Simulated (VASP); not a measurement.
Level of theory: AM05 GGA, VASP's PBE PAW potentials (set 64) (plane waves; VASP 6.6.1).

The input files of a VASP run:

**KPOINTS**
```
k-points along high-symmetry lines
10
Line-mode
Reciprocal
  0.000000   0.000000   0.000000 ! GAMMA
 -0.000000   0.500000   0.000000 ! M

 -0.000000   0.500000   0.000000 ! M
 -0.333333   0.666667   0.000000 ! K

 -0.333333   0.666667   0.000000 ! K
  0.000000   0.000000   0.000000 ! GAMMA

  0.000000   0.000000   0.000000 ! GAMMA
  0.000000   0.000000   0.500000 ! A

  0.000000   0.000000   0.500000 ! A
 -0.000000   0.500000   0.500000 ! L

 -0.000000   0.500000   0.500000 ! L
 -0.333333   0.666667   0.500000 ! H

 -0.333333   0.666667   0.500000 ! H
  0.000000   0.000000   0.500000 ! A

 -0.000000   0.500000   0.500000 ! L
 -0.000000   0.500000   0.000000 ! M

 -0.333333   0.666667   0.500000 ! H
 -0.333333   0.666667   0.000000 ! K
```

File POSCAR:
```
ZrB2
3.5058910
  0.4495544417  -0.7786512656   0.0000000000
  0.4495544417   0.7786512656   0.0000000000
  0.0000000000   0.0000000000   1.0000000476
Zr B
1 2
Cart
  0.0000000000   0.0000000000   0.0000000000
  0.4495544417   0.2595509410   0.5000000238
  0.4495544417  -0.2595509410   0.5000000238
```

**INCAR**
```
SYSTEM = ZrB2
PREC = Accurate; ENCUT = 520; LREAL = F
LASPH = T; ICHARG = 11
EDIFF = 1E-7; NELM = 100; ALGO = Normal
LMAXMIX = 4
ISMEAR = 0; SIGMA = 0.05
GGA = AM
LWAVE = F; LCHARG = F; LORBIT = 11
```

POTCAR, in this order: Zr_sv B (PBE.64 set). Program: vasp_std. Read from the step before: CHGCAR.

The resulting files:

File OSZICAR:
```
       N       E                     dE             d eps       ncg     rms          rms(c)
DAV:   1     0.112666996076E+03    0.11267E+03   -0.10007E+04  2340   0.138E+03
DAV:   2    -0.194326402383E+02   -0.13210E+03   -0.12815E+03  2720   0.340E+02
DAV:   3    -0.250087156127E+02   -0.55761E+01   -0.55224E+01  3853   0.585E+01
DAV:   4    -0.251154554996E+02   -0.10674E+00   -0.10664E+00  2824   0.735E+00
DAV:   5    -0.251178894370E+02   -0.24339E-02   -0.24338E-02  3574   0.891E-01
DAV:   6    -0.251179109594E+02   -0.21522E-04   -0.21523E-04  2899   0.842E-02
DAV:   7    -0.251179112147E+02   -0.25524E-06   -0.25499E-06  3525   0.776E-03
DAV:   8    -0.251179112161E+02   -0.13849E-08   -0.17247E-08  2110   0.775E-04
   1 F= -.25117911E+02 E0= -.25116708E+02  d E =-.240603E-02
```

**OUTCAR**
```
 val. band max:       10.9324200811   @ k =  -0.0000   0.0000   0.5000

 cond. band min:      10.9640889816   @ k =  -0.1111   0.5556   0.0000



 k-point     1 :       0.0000    0.0000    0.0000
  band No.  band energies     occupation
      1     -37.7506      2.00000
      2     -16.0130      2.00000
      3     -15.4152      2.00000
      4     -15.4152      2.00000
      5      -2.1366      2.00000
      6       7.9664      2.00000
      7       7.9745      2.00000
      8       7.9745      2.00000
      9       8.3400      2.00000
     10      14.1342      0.00000
     11      14.1342      0.00000
     12      14.9781      0.00000
     13      14.9781      0.00000

 k-point     2 :       0.0000    0.0556    0.0000
  band No.  band energies     occupation
      1     -37.7468      2.00000
      2     -16.0074      2.00000
      3     -15.4482      2.00000
      4     -15.4223      2.00000
      5      -2.0730      2.00000
      6       7.7875      2.00000
      7       7.9785      2.00000
      8       8.0288      2.00000
      9       8.2644      2.00000
     10      14.0930      0.00000
     11      14.2432      0.00000
     12      14.4798      0.00000
     13      14.6367      0.00000

 k-point     3 :       0.0000    0.1111    0.0000
  band No.  band energies     occupation
      1     -37.7359      2.00000
      2     -15.9912      2.00000
      3     -15.5424      2.00000
      4     -15.4427      2.00000
      5      -1.8858      2.00000
      6       7.2918      2.00000
      7       7.9825      2.00000
      8       8.0626      2.00000
      9       8.1967      2.00000
     10      13.7423      0.00000
     11      13.9774      0.00000
     12      14.2469      0.00000
     13      14.5043      0.00000

 k-point     4 :       0.0000    0.1667    0.0000
  band No.  band energies     occupation
      1     -37.7191      2.00000
      2     -15.9663      2.00000
      3     -15.6838      2.00000
      4     -15.4738      2.00000
...
```

The density is held fixed in this step, so its total energy and stress have no physical meaning.

The compound is ZrB2 in the AlB2 type structure. It was relaxed first. It is a metal: the "val. band max" and "cond. band min" in OUTCAR are only the nearest filled and empty levels among the sampled k-points, and the small spacing between them is no band gap.
